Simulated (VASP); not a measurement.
Data:

```xyz
4
Lattice="1.2712 -2.2018 0.0000 1.2712 2.2018 0.0000 0.0000 0.0000 4.2050" Properties=species:S:1:pos:R:3 pbc="T T T"
B      1.2712    -0.7339     2.1036
B      1.2712     0.7339     0.0010
N      1.2712    -0.7339     3.6783
N      1.2712     0.7339     1.5758
```

Method: PBEsol GGA, VASP's PBE PAW potentials (set 64) (plane waves; VASP). Numerical set-up: 600 eV cut-off, 18×18×8 Γ-centred mesh, Gaussian smearing of 0.050 eV, potentials B N.

Each row applies one change to this cell, which was relaxed at other settings and keeps the small stress of the first row; at a fixed cut-off the stress holds a Pulay part, so it need not integrate to ΔE exactly. Stress is in GPa, positive when the cell is compressed; gaps are those on the k-mesh, and 0.00 means metallic.

```json
[
 {"change": "none", "ΔE (meV/atom)": "0.0", "σxx": "-0.31", "σyy": "-0.31", "σzz": "-0.23", "largest shear component, with its sign (GPa)": "0.00", "gap (eV)": "4.95"},
 {"change": "uniaxial strain of +0.5 % along x with the ions relaxed", "ΔE (meV/atom)": "0.4", "σxx": "-5.00", "σyy": "-1.01", "σzz": "-0.53", "largest shear component, with its sign (GPa)": "0.00", "gap (eV)": "4.95"},
 {"change": "uniaxial strain of -0.5 % along x with the ions relaxed", "ΔE (meV/atom)": "0.5", "σxx": "4.52", "σyy": "0.38", "σzz": "0.09", "largest shear component, with its sign (GPa)": "0.00", "gap (eV)": "4.90"},
 {"change": "uniaxial strain of +1.0 % along x with the ions relaxed", "ΔE (meV/atom)": "1.6", "σxx": "-9.52", "σyy": "-1.70", "σzz": "-0.84", "largest shear component, with its sign (GPa)": "0.00", "gap (eV)": "4.95"},
 {"change": "uniaxial strain of -1.0 % along x with the ions relaxed", "ΔE (meV/atom)": "1.9", "σxx": "9.49", "σyy": "1.11", "σzz": "0.41", "largest shear component, with its sign (GPa)": "0.00", "gap (eV)": "4.86"},
 {"change": "uniaxial strain of +1.5 % along x with the ions relaxed", "ΔE (meV/atom)": "3.7", "σxx": "-13.91", "σyy": "-2.36", "σzz": "-1.14", "largest shear component, with its sign (GPa)": "0.00", "gap (eV)": "4.95"},
 {"change": "uniaxial strain of -1.5 % along x with the ions relaxed", "ΔE (meV/atom)": "4.2", "σxx": "14.64", "σyy": "1.86", "σzz": "0.72", "largest shear component, with its sign (GPa)": "0.00", "gap (eV)": "4.81"},
 {"change": "uniaxial strain of +2.0 % along x with the ions relaxed", "ΔE (meV/atom)": "?", "σxx": "?", "σyy": "?", "σzz": "?", "largest shear component, with its sign (GPa)": "?", "gap (eV)": "?"},
 {"change": "uniaxial strain of -2.0 % along x with the ions relaxed", "ΔE (meV/atom)": "7.4", "σxx": "19.94", "σyy": "2.62", "σzz": "1.04", "largest shear component, with its sign (GPa)": "0.00", "gap (eV)": "4.75"},
 {"change": "uniaxial strain of +2.5 % along x with the ions relaxed", "ΔE (meV/atom)": "10.2", "σxx": "-22.24", "σyy": "-3.62", "σzz": "-1.75", "largest shear component, with its sign (GPa)": "0.00", "gap (eV)": "4.96"},
 {"change": "uniaxial strain of -2.5 % along x with the ions relaxed", "ΔE (meV/atom)": "?", "σxx": "?", "σyy": "?", "σzz": "?", "largest shear component, with its sign (GPa)": "?", "gap (eV)": "?"},
 {"change": "uniaxial strain of +3.0 % along x with the ions relaxed", "ΔE (meV/atom)": "14.5", "σxx": "-26.20", "σyy": "-4.25", "σzz": "-2.03", "largest shear component, with its sign (GPa)": "0.00", "gap (eV)": "4.97"},
 {"change": "uniaxial strain of -3.0 % along x with the ions relaxed", "ΔE (meV/atom)": "17.0", "σxx": "31.03", "σyy": "4.19", "σzz": "1.69", "largest shear component, with its sign (GPa)": "0.00", "gap (eV)": "4.64"}
]
```

Q: What belongs in the gaps?

A: 
- uniaxial strain of +2.0 % along x with the ions relaxed, ΔE (meV/atom): 6.6
- uniaxial strain of +2.0 % along x with the ions relaxed, σxx: -18.14
- uniaxial strain of +2.0 % along x with the ions relaxed, σyy: -2.99
- uniaxial strain of +2.0 % along x with the ions relaxed, σzz: -1.45
- uniaxial strain of +2.0 % along x with the ions relaxed, largest shear component, with its sign (GPa): 0.00
- uniaxial strain of +2.0 % along x with the ions relaxed, gap (eV): 4.96
- uniaxial strain of -2.5 % along x with the ions relaxed, ΔE (meV/atom): 11.7
- uniaxial strain of -2.5 % along x with the ions relaxed, σxx: 25.40
- uniaxial strain of -2.5 % along x with the ions relaxed, σyy: 3.39
- uniaxial strain of -2.5 % along x with the ions relaxed, σzz: 1.37
- uniaxial strain of -2.5 % along x with the ions relaxed, largest shear component, with its sign (GPa): 0.00
- uniaxial strain of -2.5 % along x with the ions relaxed, gap (eV): 4.70

Failed runs are left out, and for metals the shear rows, which the mesh's noise covers.

The compound is BN in the wurtzite structure, a metastable high-pressure form.
